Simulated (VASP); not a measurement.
Data:

```xyz
1
Lattice="0.0000 1.7883 1.7883 1.7883 0.0000 1.7883 1.7883 1.7883 0.0000" Properties=species:S:1:pos:R:3 pbc="T T T"
Cu     0.0000     0.0000     0.0000
```

All values below come from r2SCAN meta-GGA, VASP's PBE PAW potentials (set 64) (plane waves; VASP). Numerical set-up: 480 eV cut-off, 16×16×16 Γ-centred mesh, first-order Methfessel-Paxton smearing of 0.10 eV, potentials Cu.

Each relaxation starts from this cell, which is already under a pressure of 0.46 GPa at this level; other phases were not tried.

Problem. The cell is relaxed at 1 GPa. What happens?

Solution. The volume per atom goes from 11.44 to 11.41 Å³ (-0.2 %), and the cell becomes a = 3.574 Å, b = 3.574 Å, c = 3.574 Å, α = 90.00°, β = 90.00°, γ = 90.00°, space group Fm-3m. The relaxation stopped at 0.87 GPa, a little short of the target, so this change spans only 0.46 to 0.87 GPa and is well below the full compression from zero pressure to 1 GPa.

Problem. The cell is relaxed at 15 GPa. What happens?

Solution. The volume per atom goes from 11.44 to 10.63 Å³ (-7.0 %), and the cell becomes a = b = c = 3.491 Å, α = β = γ = 90.00°, space group Fm-3m.

Failed runs are left out, and for metals the shear rows, which the mesh's noise covers.

The compound is Cu in the fcc structure.
